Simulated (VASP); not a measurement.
VASP runs on La (dhcp) share one base input (PBE GGA, plane waves, VASP's PBE PAW potentials (set 64)) and change the settings named in each case.

### POSCAR
```
La
1
    1.9227000000    -3.3302140000     0.0000000000
    1.9227000000     3.3302140000     0.0000000000
    0.0000000000     0.0000000000    12.4032000000
La
4
Direct
  0.0000000000   0.0000000000   0.5000000000
  0.0000000000   0.0000000000   0.0000000000
  0.3333330000   0.6666670000   0.2500000000
  0.6666670000   0.3333330000   0.7500000000
```

INCAR:
```
SYSTEM = La
PREC = Accurate; ENCUT = 400; LREAL = .FALSE.
LASPH = .TRUE.
EDIFF = 1E-6; NELM = 100; ALGO = Normal
LMAXMIX = 6
ISMEAR = 1; SIGMA = 0.1
GGA = PE
ISIF = 2
LWAVE = .FALSE.; LCHARG = .FALSE.
```

**KPOINTS**
```
Automatic mesh
0
Gamma
8 8 3
0 0 0
```

POTCAR, in this order: La (PBE.64 set). Program: vasp_std.

```tsv
change	E(σ→0) (eV/atom)	pressure (GPa)	−TS (eV)	irreducible k-points
base run	-4.8736	-1.57	0.0008	20
KGAMMA = .TRUE., KSPACING = 0.35, KPOINTS file removed	-4.8814	-1.45	0.0006	14
KGAMMA = .TRUE., KSPACING = 0.6, KPOINTS file removed	-4.7864	-0.93	0.0049	4
KGAMMA = .TRUE., KSPACING = 0.4, KPOINTS file removed	-4.8436	-1.27	-0.0091	10
KGAMMA = .TRUE., KSPACING = 0.8, KPOINTS file removed	-4.9312	-3.72	-0.0228	3
KGAMMA = .TRUE., KSPACING = 0.25, KPOINTS file removed	-4.8736	-1.57	0.0008	20
```

The differences between rows come from k-point sampling alone. The energy doesn't change monotonically with the spacing, so a lower energy on a coarse mesh is no sign of a better result.

Left out are runs that ran out of time, are held back, or changed the cell or the kind of run, fixed moments of cells without a moment, rows past the twelfth, gaps on odd meshes, pressures of charged cells and columns that move by less than the noise.

The compound is La in the dhcp structure. The cell was not relaxed at this level.
